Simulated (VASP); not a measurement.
A convergence study with VASP on In (bct): one setting is varied, all else stays as given below, so the limit is that of these other settings. The cell's lengths are 1 % over those of the tabulated start, so it is off equilibrium.

```
CELL_PARAMETERS angstrom
     -1.64125     1.64125     2.49975
      1.64125    -1.64125     2.49975
      1.64125     1.64125    -2.49975
ATOMIC_POSITIONS crystal
  In 0.00000 0.00000 0.00000
```

These are PBE GGA, VASP's PBE PAW potentials (set 64) (plane waves; VASP) values and carry that method's errors. The tightest run used: 1000 eV cut-off, 17×17×17 Γ-centred mesh, first-order Methfessel-Paxton smearing of 0.10 eV, potentials In_d.

### Question
The settings run are ENCUT = 150; ENCUT = 200; ENCUT = 250; ENCUT = 300; ENCUT = 350; ENCUT = 400; ENCUT = 450; ENCUT = 500; ENCUT = 550; ENCUT = 600; ENCUT = 650; ENCUT = 700; ENCUT = 750; ENCUT = 800; ENCUT = 850; ENCUT = 1000. From which on does the energy per atom stay within 0.001 eV/atom of the tightest run?

### Answer
From ENCUT = 250 on: it is off by 0.0005 there and by no more than 0.001 in any finer run, while ENCUT = 200 is off by 0.1060.
```
setting       E (eV/atom)  pressure (GPa)  plane waves  difference judged (eV/atom)
------------  -----------  --------------  -----------  ---------------------------
ENCUT = 150        1.6022         -268.36          122                       4.1592
ENCUT = 200       -2.4511          -19.71          182                       0.1060
ENCUT = 250       -2.5575            0.55          263                       0.0005
ENCUT = 300       -2.5572            0.24          337                       0.0001
ENCUT = 350       -2.5561            0.26          414                       0.0009
ENCUT = 400       -2.5572            0.67          505                       0.0002
ENCUT = 450       -2.5574            0.76          612                       0.0004
ENCUT = 500       -2.5572            0.70          705                       0.0002
ENCUT = 550       -2.5570            0.70          810                       0.0000
ENCUT = 600       -2.5571            0.74          917                       0.0001
ENCUT = 650       -2.5572            0.76         1034                       0.0002
ENCUT = 700       -2.5571            0.76         1148                       0.0001
ENCUT = 750       -2.5571            0.75         1307                       0.0001
ENCUT = 800       -2.5571            0.75         1418                       0.0001
ENCUT = 850       -2.5571            0.77         1531                       0.0001
ENCUT = 1000      -2.5570            0.79         1962                       0.0000
```

Left out are rungs that failed or repeat a setting and relaxations that didn't move; long series are thinned to 24 rows.

The compound is In in the bct structure. The cell was not relaxed at this level.
